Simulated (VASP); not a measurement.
# LaGe (P6/mmm) in VASP: notebook

Runs on LaGe. Level: PBE. Tasks: single point, relaxation of cell and atoms.

Program: VASP 6.6.1. These are calculated values, not measurements. Logs are shortened: lines on timing, memory, paths and dates and some standing lists are left out, and cuts for length are marked.

### Step 1. The cell of the first run

The structure is hexagonal, space group P6/mmm (No. 191). The conventional cell has a = 3.340 Å, b = 3.340 Å, c = 6.138 Å, α = 90.00°, β = 90.00°, γ = 120.00°. Within 4.0 Å of La (site symmetry 6/mmm) lie 2 Ge at 3.07 Å and 6 La at 3.34 Å. Ge (site symmetry 6/mmm) has 2 La at 3.07 Å and 6 Ge at 3.34 Å within 4.0 Å.

The cell was built from a structure type or drawn by symmetry, and may not be a known phase.

### Step 2. Single point, PBE

INCAR reads:

```
ALGO = Normal
EDIFF = 1E-6
ENCUT = 520
GGA = PE
ISIF = 2
ISMEAR = 0
LASPH = T
LCHARG = F
LREAL = F
LWAVE = F
NBANDS = 20
NELM = 100
PREC = Accurate
SIGMA = 0.1
```

KPOINTS reads:

```
k-points
0
Gamma
  18 18 10
```

POSCAR reads:

```
LaGe
1.0
    3.3403567345      0.0000000000      0.0000000000
   -1.6701783673      2.8928337898      0.0000000000
    0.0000000000      0.0000000000      6.1382571838
La Ge
1 1
Direct
    0.0000000000      0.0000000000      0.0000000000
    0.0000000000      0.0000000000      0.5000000000
```

Potentials or basis: VASP PAW PBE potentials, release 64 (La, Ge_d).

Started as:

```sh
> cat potpaw_PBE.64/La/POTCAR potpaw_PBE.64/Ge_d/POTCAR > POTCAR
> mpirun -np 1 vasp_std > vasp.out
```

OUTCAR:

```text
EDIFF = 1E-6
   ENCUT = 520
   GGA = PE
   ISIF = 2
   ISMEAR = 0
   LASPH = T
   LREAL = F
   NELM = 100
   PREC = Accurate

 ion  position               nearest neighbor table
   1  0.000  0.000  0.000-   2 3.07   2 3.07
   2  0.000  0.000  0.500-   1 3.07   1 3.07

  LATTYP: Found a hexagonal cell.
 ALAT       =     3.3403567345
 C/A-ratio  =     1.8376052834

  Lattice vectors:

 A1 = (   3.3403567345,   0.0000000000,   0.0000000000)
 A2 = (  -1.6701783673,   2.8928337898,   0.0000000000)
 A3 = (   0.0000000000,   0.0000000000,   6.1382571838)

Analysis of symmetry for initial positions (statically):
=====================================================================
 Subroutine PRICEL returns:
 Original cell was already a primitive cell.

 Routine SETGRP: Setting up the symmetry group for a
 hexagonal supercell.

 Subroutine GETGRP returns: Found 24 space group operations
 (whereof 24 operations were pure point group operations)
 out of a pool of 24 trial point group operations.

The static configuration has the point symmetry D_6h.

Analysis of symmetry for dynamics (positions and initial velocities):
=====================================================================
 Subroutine PRICEL returns:
 Original cell was already a primitive cell.

 Routine SETGRP: Setting up the symmetry group for a
 hexagonal supercell.

 Subroutine GETGRP returns: Found 24 space group operations
 (whereof 24 operations were pure point group operations)
 out of a pool of 24 trial point group operations.

The dynamic configuration has the point symmetry D_6h.

 Subroutine INISYM returns: Found 24 space group operations
 (whereof 24 operations are pure point group operations),
 and found     1 'primitive' translations

----------------------------------------------------------------------------------------

                                     Primitive cell

  volume of cell :      59.3146

  direct lattice vectors                    reciprocal lattice vectors
     3.340356734  0.000000000  0.000000000     0.299369223  0.172840901  0.000000000
    -1.670178367  2.892833790  0.000000000     0.000000000  0.345681803  0.000000000
     0.000000000  0.000000000  6.138257184     0.000000000  0.000000000  0.162912692

  length of vectors
     3.340356734  3.340356735  6.138257184     0.345681803  0.345681803  0.162912692

  position of ions in fractional coordinates (direct lattice)
     0.000000000  0.000000000  0.000000000
     0.000000000  0.000000000  0.500000000

  ion indices of the primitive-cell ions
   primitive index   ion index
                 1           1
                 2           2

----------------------------------------------------------------------------------------

 KPOINTS: k-points

Automatic generation of k-mesh.
 Grid dimensions read from file:
 generate k-points for:   18   18   10

 Generating k-lattice:

  Cartesian coordinates                     Fractional coordinates (reciprocal lattice)
     0.016631623  0.009602272  0.000000000     0.055555556 -0.000000000  0.000000000
     0.000000000  0.019204545  0.000000000     0.000000000  0.055555556  0.000000000
     0.000000000  0.000000000  0.016291269     0.000000000  0.000000000  0.100000000

  Length of vectors
     0.019204545  0.019204545  0.016291269

  Shift w.r.t. Gamma in fractional coordinates (k-lattice)
     0.000000000  0.000000000  0.000000000

 Subroutine IBZKPT returns following result:
 ===========================================

 Found    222 irreducible k-points:

 Following reciprocal coordinates:
            Coordinates               Weight
  0.000000  0.000000  0.000000      1.000000
  0.055556  0.000000  0.000000      6.000000
  0.111111  0.000000  0.000000      6.000000
  0.166667  0.000000  0.000000      6.000000
  0.222222  0.000000  0.000000      6.000000
  0.277778  0.000000  0.000000      6.000000
[... 16 lines left out ...]
  0.333333  0.111111  0.000000     12.000000
  0.388889  0.111111  0.000000     12.000000
 [... further k-points ...]
   k-points           NKPTS =    222   k-points in BZ     NKDIM =    222   number of bands    NBANDS=     20
   number of dos      NEDOS =    301   number of ions     NIONS =      2
   total plane-waves  NPLWV =  37632
   dimension x,y,z NGX =    28 NGY =   28 NGZ =   48
   dimension x,y,z NGXF=    56 NGYF=   56 NGZF=   96
   ions per type =               1   1
   NGX,Y,Z   is equivalent  to a cutoff of  13.94, 13.94, 13.00 a.u.
   NGXF,Y,Z  is equivalent  to a cutoff of  27.87, 27.87, 26.00 a.u.
 SYSTEM =  unknown system
   PREC   = accura    normal or accurate (medium, high low for compatibility)
   ISTART =      0    job   : 0-new  1-cont  2-samecut
   ICHARG =      2    charge: 1-file 2-atom 10-const
   ISPIN  =      1    spin polarized calculation?
   LNONCOLLINEAR =      F non collinear calculations
   LSORBIT =      F    spin-orbit coupling
   LASPH  =      T    aspherical Exc in radial PAW
   ENCUT  =  520.0 eV  38.22 Ry    6.18 a.u.   6.21  6.21 11.41*2*pi/ulx,y,z
   NELM   =    100;   NELMIN=  2; NELMDL= -5     # of ELM steps
   EDIFF  = 0.1E-05   stopping-criterion for ELM
   LREAL  =      F    real-space projection
   EDIFFG = 0.1E-04   stopping-criterion for IOM
   NSW    =      0    number of steps for IOM
   IBRION =     -1    ionic relax: 0-MD 1-quasi-New 2-CG
   NFREE  =      0    steps in history (QN), initial steepest desc. (CG)
   ISIF   =      2    stress and relaxation
   ISYM   =      2    0-nonsym 1-usesym 2-fastsym
   POTIM  = 0.5000    time-step for ionic-motion
   TEBEG  =    0.0;   TEEND  =   0.0 temperature during run
   PSTRESS=    0.0 pullay stress
   NELECT =      25.0000    total number of electrons
   NUPDOWN=      -1.0000    fix difference up-down
   EMIN   =  10.00;   EMAX   =-10.00  energy-range for DOS
   EFERMI =   0.00;   METHOD = LEGACY
   ISMEAR =     0;   SIGMA  =   0.10  broadening in eV -4-tet -1-fermi 0-gaus
   EFERMI_NEDOS =   21; number of points for ismear=-14 and -15
   IALGO  =     38    algorithm
   IMIX   =      4    mixing-type and parameters
     AMIX     =   0.40;   BMIX     =  1.00
     AMIX_MAG =   1.60;   BMIX_MAG =  1.00
  volume/ion in A,a.u.               =      29.66       200.14
  Fermi-wavevector in a.u.,A,eV,Ry     =   1.227442  2.319529 20.498731  1.506614
  Thomas-Fermi vector in A             =   2.362405
   LORBIT       =      0    0 simple, 1 ext, 2 COOP (PROOUT), +10 PAW based schemes
   GGA     = PE    functional components
   LHFCALC =     F    Hartree Fock is set to
   AEXX    =    0.0000 exact exchange contribution
   IVDW    =     0    specifies the selected vdW correction
   LEPSILON=     F    determine dielectric tensor
   LRPA    =     F    only Hartree local field effects (RPA)
 non-spin polarized calculation
 Gauss-broadening in eV      SIGMA  =   0.10
  energy-cutoff  :      520.00
  volume of cell :       59.31
 maximum number of plane-waves:      1620
 NGX is ok and might be reduce to    28
   NGX = 13   NGY = 13   NGZ = 23

 number of electron      25.0000004 magnetization

 Free energy of the ion-electron system (eV)
  ---------------------------------------------------
  ext. energy  EPLUGINS =         0.00000000
  ---------------------------------------------------
  free energy    TOTEN  =        -8.72409843 eV

  energy without entropy =       -8.71321849  energy(sigma->0) =       -8.71865846

 E-fermi :   6.3624     XC(G=0):  -9.8357

 val. band max:        6.3598460481   @ k =   0.1111   0.1111   0.0000
 cond. band min:       6.3712578298   @ k =   0.1111   0.1111   0.1000
 fundamental gap:      0.0114117817
 Fermi energy:         6.3623680329

 k-point     1 :       0.0000    0.0000    0.0000
  band No.  band energies     occupation
      1     -26.2772      2.00000
      2     -17.9867      2.00000
      3     -17.9867      2.00000
      4     -17.8848      2.00000
      5     -17.8810      2.00000
      6     -17.8810      2.00000
[... 12 lines left out ...]
     19       9.0820      0.00000
     20       9.0820      0.00000

 k-point     2 :       0.0556    0.0000    0.0000
  band No.  band energies     occupation
      1     -26.2644      2.00000
      2     -17.9867      2.00000
      3     -17.9858      2.00000
      4     -17.8842      2.00000
      5     -17.8814      2.00000
      6     -17.8811      2.00000
[... 12 lines left out ...]
     19       9.0460      0.00000
     20       9.0809      0.00000

 k-point     3 :       0.1111    0.0000    0.0000
  band No.  band energies     occupation
      1     -26.2274      2.00000
      2     -17.9870      2.00000
      3     -17.9832      2.00000
      4     -17.8827      2.00000
      5     -17.8827      2.00000
      6     -17.8814      2.00000
[... 12 lines left out ...]
     19       9.0006      0.00000
     20       9.0720      0.00000

 k-point     4 :       0.1667    0.0000    0.0000
  band No.  band energies     occupation
      1     -26.1698      2.00000
      2     -17.9875      2.00000
      3     -17.9792      2.00000
      4     -17.8846      2.00000
      5     -17.8819      2.00000
      6     -17.8804      2.00000
[... 12 lines left out ...]
     19       9.0521      0.00000
     20       9.0624      0.00000

 k-point     5 :       0.2222    0.0000    0.0000
  band No.  band energies     occupation
      1     -26.0977      2.00000
      2     -17.9881      2.00000
      3     -17.9744      2.00000
      4     -17.8869      2.00000
      5     -17.8824      2.00000
      6     -17.8775      2.00000
[... 12 lines left out ...]
     19       9.0223      0.00000
     20       9.0364      0.00000

 k-point     6 :       0.2778    0.0000    0.0000
  band No.  band energies     occupation
      1     -26.0191      2.00000
      2     -17.9889      2.00000
      3     -17.9692      2.00000
      4     -17.8893      2.00000
      5     -17.8830      2.00000
      6     -17.8743      2.00000
[... 12 lines left out ...]
     19       8.9848      0.00000
     20       9.0239      0.00000

 k-point     7 :       0.3333    0.0000    0.0000
  band No.  band energies     occupation
      1     -25.9435      2.00000
      2     -17.9897      2.00000
      3     -17.9643      2.00000
      4     -17.8916      2.00000
      5     -17.8836      2.00000
      6     -17.8713      2.00000
[... 12 lines left out ...]
     19       9.0427      0.00000
     20       9.0480      0.00000
[... 277 lines left out ...]
 k-point    20 :       0.1667    0.1111    0.0000
  band No.  band energies     occupation
      1     -26.0692      2.00000
      2     -17.9871      2.00000
      3     -17.9737      2.00000
      4     -17.8875      2.00000
      5     -17.8830      2.00000
      6     -17.8764      2.00000
[... 12 lines left out ...]
     19       8.9339      0.00000
     20       9.1602      0.00000

 k-point    21 :       0.2222    0.1111    0.0000
  band No.  band energies     occupation
      1     -25.9948      2.00000
      2     -17.9872      2.00000
      3     -17.9694      2.00000
      4     -17.8896      2.00000
      5     -17.8837      2.00000
      6     -17.8734      2.00000
[... 12 lines left out ...]
     19       8.9973      0.00000
     20       9.1247      0.00000

 k-point    22 :       0.2778    0.1111    0.0000
  band No.  band energies     occupation
      1     -25.9234      2.00000
      2     -17.9874      2.00000
      3     -17.9653      2.00000
      4     -17.8915      2.00000
      5     -17.8844      2.00000
      6     -17.8707      2.00000
[... 12 lines left out ...]
     19       9.0662      0.00000
     20       9.1126      0.00000

 k-point    23 :       0.3333    0.1111    0.0000
  band No.  band energies     occupation
      1     -25.8640      2.00000
      2     -17.9876      2.00000
      3     -17.9619      2.00000
      4     -17.8932      2.00000
      5     -17.8850      2.00000
      6     -17.8684      2.00000
[... 12 lines left out ...]
     19       9.1159      0.00000
     20       9.1333      0.00000

 k-point    24 :       0.3889    0.1111    0.0000
  band No.  band energies     occupation
      1     -25.8246      2.00000
      2     -17.9878      2.00000
      3     -17.9597      2.00000
      4     -17.8942      2.00000
      5     -17.8853      2.00000
      6     -17.8669      2.00000
[... 12 lines left out ...]
     19       9.1235      0.00000
     20       9.1857      0.00000

 [... further k-points ...]

------------------------ aborting loop because EDIFF is reached ----------------------------------------

  FORCE on cell =-STRESS in cart. coord.  units (eV):
  Direction    XX          YY          ZZ          XY          YZ          ZX
  --------------------------------------------------------------------------------------
  -------------------------------------------------------------------------------------
  Total        0.0169014      0.0169014     -0.0205628     -0.0000000      0.0000000      0.0000000
  in kB        0.4565313      0.4565313     -0.5554331     -0.0000000      0.0000000      0.0000000
  external PRESSURE =       0.1192098 kB  Pullay stress =       0.0000000 kB

 VOLUME and BASIS-vectors are now :
 -----------------------------------------------------------------------------
  energy-cutoff  :      520.00
  volume of cell :       59.31
      direct lattice vectors                 reciprocal lattice vectors
     3.340356734  0.000000000  0.000000000     0.299369223  0.172840901  0.000000000
    -1.670178367  2.892833790  0.000000000     0.000000000  0.345681803  0.000000000
     0.000000000  0.000000000  6.138257184     0.000000000  0.000000000  0.162912692

 POSITION                                       TOTAL-FORCE (eV/Angst)
 -----------------------------------------------------------------------------------
      0.00000      0.00000      0.00000         0.000000      0.000000      0.000000
      0.00000      0.00000      3.06913        -0.000000      0.000000      0.000000
 -----------------------------------------------------------------------------------
    total drift:                               -0.000000     -0.000000      0.000000

  FREE ENERGIE OF THE ION-ELECTRON SYSTEM (eV)
  ---------------------------------------------------
  free  energy   TOTEN  =        -8.7240984258 eV

  energy  without entropy=       -8.7132184857  energy(sigma->0) =       -8.71865846
```

It took 4.1 min on 1 thread of Intel Xeon Platinum 8259CL at 2.50GHz (Skylake/Cascade Lake), shared host; peak memory 0.44 GiB.

What came out:

```yaml
Free_energy: -8.7241 eV
Pressure: 0.0 GPa
Band_gap_on_the_k_mesh: zero (an odd number of electrons rules out a gap without spin polarisation)
```

Caveat: spin-orbit coupling is left out, which moves the levels of the heavy elements.

### Step 3. Relaxation of cell and atoms, PBE

This run uses another cell than the first one, of 31.03 Å³/atom.

INCAR reads:

```
SYSTEM = LaGe
  ALGO = Normal
  EDIFF = 1E-6
  EDIFFG = -0.01
  ENCUT = 600
  GGA = PE
  IBRION = 2
  ISIF = 3
  ISMEAR = 0
  LASPH = .True.
  LCHARG = .False.
  LREAL = .False.
  LWAVE = .False.
  NELM = 100
  NSW = 100
  PREC = Accurate
  SIGMA = 0.1
```

KPOINTS reads:

```
k-points
0
Gamma
  18 18 10
  0 0 0
```

POSCAR reads:

```
LaGe
1.0
    3.4093613575      0.0000000000      0.0000000000
   -1.7046806788      2.9525935463      0.0000000000
    0.0000000000      0.0000000000      6.1644780580
La Ge
1 1
Direct
    0.0000000000      0.0000000000      0.0000000000
    0.0000000000      0.0000000000      0.5000000000
```

Potentials or basis: VASP PAW PBE potentials, release 64 (La, Ge_d).

Started as:

```sh
> cat potpaw_PBE.64/La/POTCAR potpaw_PBE.64/Ge_d/POTCAR > POTCAR
> mpirun -np 1 vasp_std > vasp.out
```

It took 20 min on 1 thread of Intel Xeon Platinum 8259CL at 2.50GHz (Skylake/Cascade Lake), shared host; peak memory 0.49 GiB.

It converged, with:

* Free energy: -8.7253 eV
* Relaxed volume: 29.70 Å³/atom
* Relaxed cell: a = 3.343 Å, b = 3.343 Å, c = 6.137 Å, α = 90.00°, β = 90.00°, γ = 120.00°
* Space group after relaxing (to 0.1 Å): P6/mmm (No. 191)
* Energy gained by relaxing: 4.1 meV/atom
* Ionic steps: 11
* Pressure after relaxing: 0.0 GPa
* Band gap on the k mesh: zero (an odd number of electrons rules out a gap without spin polarisation)

Step by step:
```
step  energy change (eV)  largest force (eV/Å)  pressure (GPa)  volume (Å³)
   1              0.0000                0.0000           -1.00        62.05
   2             -0.0058                0.0000           -0.11        60.33
   3             -0.0059                0.0000            0.06        59.96
   4             -0.0081                0.0000            0.11        59.37
   5             -0.0081                0.0000           -0.03        59.38
   6             -0.0081                0.0000            0.07        59.37
   7             -0.0081                0.0000            0.02        59.37
   8             -0.0081                0.0000            0.05        59.37
   9             -0.0081                0.0000            0.01        59.37
  10             -0.0081                0.0000            0.03        59.38
  11             -0.0081                0.0000            0.02        59.39
```

Final structure:
```
CELL_PARAMETERS angstrom
3.34283 0.00000 0.00000
-1.67142 2.89498 0.00000
0.00000 0.00000 6.13707
ATOMIC_POSITIONS crystal
La 0.00000 0.00000 0.00000
Ge 0.00000 0.00000 0.50000
```

Levels at points of the mesh, in eV from the Fermi level:
| k point | band 11 | band 12 | band 13 | band 14 | band 15 | band 16 |
| --- | --- | --- | --- | --- | --- | --- |
| (0.00, 0.00, 0.00) | -1.29 | -1.09 | 1.48 | 2.00 | 2.24 | 2.24 |
| (0.50, 0.00, 0.00) | -2.56 | -1.41 | -0.70 | 1.11 | 2.00 | 2.20 |
| (0.00, 0.00, 0.50) | -3.10 | -1.14 | 1.48 | 1.98 | 2.25 | 2.25 |
| (0.50, 0.00, 0.50) | -3.18 | -1.47 | -0.65 | 1.34 | 1.97 | 2.00 |

Caveat: spin-orbit coupling is left out, which moves the levels of the heavy elements.

### Step 4. Single point, PBE

This run uses another cell than the first one, of 25.80 Å³/atom.

INCAR reads:

```
PREC = Accurate
ENCUT = 520
EDIFF = 1E-7
ISMEAR = 0
SIGMA = 0.1
LREAL = False
LASPH = True
NELM = 100
ALGO = Normal
ISIF = 2
LWAVE = False
LCHARG = False
GGA = PE
NBANDS = 20
```

KPOINTS reads:

```
regular mesh
0
Gamma
  6 6 4
```

POSCAR reads:

```
LaGe
1.0
    3.5371799000      0.0000000000      0.0000000000
   -1.7685899500      3.0632876500      0.0000000000
    0.0000000000      0.0000000000      4.7628047100
La Ge
1 1
Direct
    0.0000000000      0.0000000000      0.0000000000
    0.0000000000      0.0000000000      0.5000000000
```

Started as:

```sh
> cat potpaw_PBE.64/La/POTCAR potpaw_PBE.64/Ge_d/POTCAR > POTCAR
> mpirun -np 1 vasp_std > vasp.out
```

Wall time 28 s (1 thread of Intel Xeon Platinum 8259CL at 2.50GHz (Skylake/Cascade Lake), shared host); peak memory 0.19 GiB.

It converged, with:

| Property | Result |
| --- | --- |
| Free energy | -5.8241 eV |
| Pressure | 23.8 GPa |
| Band gap on the k mesh | zero (an odd number of electrons rules out a gap without spin polarisation) |

Stress tensor (GPa, compression positive):
```
-1.19  0.00  0.00
 0.00 -1.19  0.00
 0.00  0.00 73.74
```

Levels at points of the mesh, in eV from the Fermi level:
```tsv
k point	band 10	band 11	band 12	band 13	band 14	band 15
(0.00, 0.00, 0.00)	-9.83	-1.75	1.57	1.71	1.71	1.86
(0.50, 0.00, 0.00)	-8.19	-2.71	-1.27	-0.59	1.01	1.79
(0.00, 0.00, 0.50)	-7.01	-2.84	-1.63	1.13	1.13	1.50
(0.50, 0.00, 0.50)	-5.23	-4.39	-1.95	-1.05	-0.23	1.78
```

Caveat: the cell is squeezed below the rest volume of this level; the stress differs between the axes, so the cell is off its rest shape; spin-orbit coupling is left out, which moves the levels of the heavy elements.

### Step 5. The runs side by side

```csv
task,cell,k mesh,cutoff (eV),gap on the mesh (eV),pressure (GPa)
single point,"a = 3.340, b = 3.340, c = 6.138 Å, angles 90.0, 90.0, 120.0°, 2 atoms",18 × 18 × 10,520,none,0.0
relaxation of cell and atoms,"relaxed from a = 3.409, b = 3.409, c = 6.164 Å, angles 90.0, 90.0, 120.0°, 2 atoms",18 × 18 × 10,600,none,0.0
single point,"a = 3.537, b = 3.537, c = 4.763 Å, angles 90.0, 90.0, 120.0°, 2 atoms",6 × 6 × 4,520,none,23.8
```

Alike in all rows: level PBE; potentials or basis VASP PAW PBE potentials, release 64 (La, Ge_d); no spin polarisation; smearing gaussian 0.1 eV.

Caveats: spin-orbit coupling is left out, which moves the levels of the heavy elements; the cell is squeezed below the rest volume of this level (at least some runs); the stress differs between the axes, so the cell is off its rest shape (at least some runs).

Total energies depend on the potentials used, so only differences within one code and one set of settings carry meaning.
